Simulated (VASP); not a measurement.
# Os: screened Coulomb integrals in the open shell of a free atom (constrained RPA)

Os, atom in box, 1 atom in the cell. PBE, constrained RPA for the effective Coulomb interaction; PAW potentials Os_sv_GW (PBE set).

Empty bands asked for: 150; Cutoff of the response function (eV): 100.

## Input

INCAR.step1:
```
SYSTEM = Os
  ENCUT = 420
  PREC = Accurate
  ISMEAR = -1
  SIGMA = 0.1
  LASPH = .True.
  EDIFF = 1E-7
  GGA = PE
  ALGO = Normal
  NELM = 150
  LWAVE = .True.
  LCHARG = .False.
```

INCAR.step2, as INCAR.step1 but for:
```
- ALGO = Normal
- NELM = 150
+ ALGO = Exact
+ NELM = 1
+ NBANDS = 158
+ LOPTICS = .True.
```

INCAR.step3:
```
SYSTEM = Os
  ENCUT = 420
  PREC = Accurate
  ISMEAR = -1
  SIGMA = 0.1
  LASPH = .True.
  GGA = PE
  ALGO = CRPA
  NBANDS = 160
  ENCUTGW = 100
  PRECFOCK = Fast
  LOCALIZED_BASIS = BLOCH
  LWAVE = .False.
  LCHARG = .False.
  NCRPA_BANDS = 6 7 8 9 10
  NTARGET_STATES = 6 7 8 9 10
```

INCAR.step4, as INCAR.step3 but for:
```
- NCRPA_BANDS = 6 7 8 9 10
```

KPOINTS:
```
k-points
0
Gamma
  1 1 1
```

POSCAR:
```
Os
1.0
    7.5000000000      0.0000000000      0.0000000000
    0.0000000000      7.5000000000      0.0000000000
    0.0000000000      0.0000000000      7.5000000000
Os
1
Direct
    0.5000000000      0.5000000000      0.5000000000
```

Commands (each step's output is kept before the next begins):
```
cat potpaw_PBE.64/Os_sv_GW/POTCAR > POTCAR
cp INCAR.step1 INCAR
mpirun -np 4 vasp_std > vasp.out
cp INCAR.step2 INCAR
mpirun -np 4 vasp_std > vasp.out
cp INCAR.step3 INCAR
mpirun -np 4 vasp_std > vasp.out
rm WFULL*.tmp
cp INCAR.step4 INCAR
mpirun -np 4 vasp_std > vasp.out
```

## Result

- Screened Coulomb integral, mean over all pairs of the shell (eV): 8.92

Screened Coulomb integrals of the target levels:

| Screening | Number of target states | Screened Coulomb mean (eV) | Screened exchange between states (eV) | Bare exchange between states (eV) |
|---|---|---|---|---|
| partly filled shell | 5 | 8.92 | 0.41 | 0.62 |

Target levels:

| Band | Energy (eV) | Occupation |
|---|---|---|
| 6 | -5.20 | 0.64 |
| 7 | -5.20 | 0.64 |
| 8 | -5.20 | 0.62 |
| 9 | -5.20 | 0.62 |
| 10 | -5.20 | 0.62 |

Limits: the target levels lie only 0.12 eV from the next one, so the choice of the group is open; the atom sits in a small periodic box, whose images bear on all the integrals, and no larger one was tried.

VASP 6.6.1 took 441 s on 4 cores (Intel Xeon Platinum 8259CL @ 2.50GHz (Skylake/Cascade Lake)), a shared host.
